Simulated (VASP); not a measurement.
Here is a VASP 6.6.1 calculation.

Contents of INCAR:

```
ALGO = Normal ; EDIFF = 1E-7
ENCUT = 520 ; GGA = PE
ISIF = 2 ; ISMEAR = -1
LASPH = T ; LCHARG = F
LREAL = F ; LWAVE = F
NBANDS = 22 ; NELM = 80
PREC = Accurate ; SIGMA = 0.05
```

The input KPOINTS:

```
k-points
0
Gamma
  7 7 6
```

File POSCAR:

```
Ti2Br
1.0
    4.1325754900      0.0000000000      0.0000000000
    0.0000000000      4.1325754900      0.0000000000
    0.0000000000      0.0000000000      4.4638796600
Ti Br
2 1
Direct
    0.0000000000      0.5000000000      0.5000000000
    0.5000000000      0.0000000000      0.5000000000
    0.5000000000      0.5000000000      0.5000000000
```

Potentials or basis: VASP PAW PBE potentials, release 64 (Ti_sv, Br).

Launch:

```bash
$ cat potpaw_PBE.64/Ti_sv/POTCAR potpaw_PBE.64/Br/POTCAR > POTCAR
$ mpirun -np 1 vasp_std > vasp.out
```

What does it give for the pressure?

37.9 GPa.

Predict the band gap on the k mesh.

none (metal or under the smearing width).

Stress tensor (GPa, compression positive):
```
59.79  0.00  0.00
 0.00 59.79  0.00
 0.00  0.00 -5.79
```

Caveat: the pressure on the cell as given is tens of GPa; this functional lacks dispersion, which binds the layers, so the pressure and a relaxed spacing across them are unreliable; an odd number of electrons without spin polarisation forces a metal; a magnetic or distorted state may lie lower; semilocal functionals often make such compounds metallic where correlation or magnetic order opens a gap, which also shifts bond lengths.

The PBE single point behind this (3 atoms in its input) took 41 s of wall time on one MPI rank of Intel Xeon Platinum 8488C (Sapphire Rapids). The host was shared with other jobs.
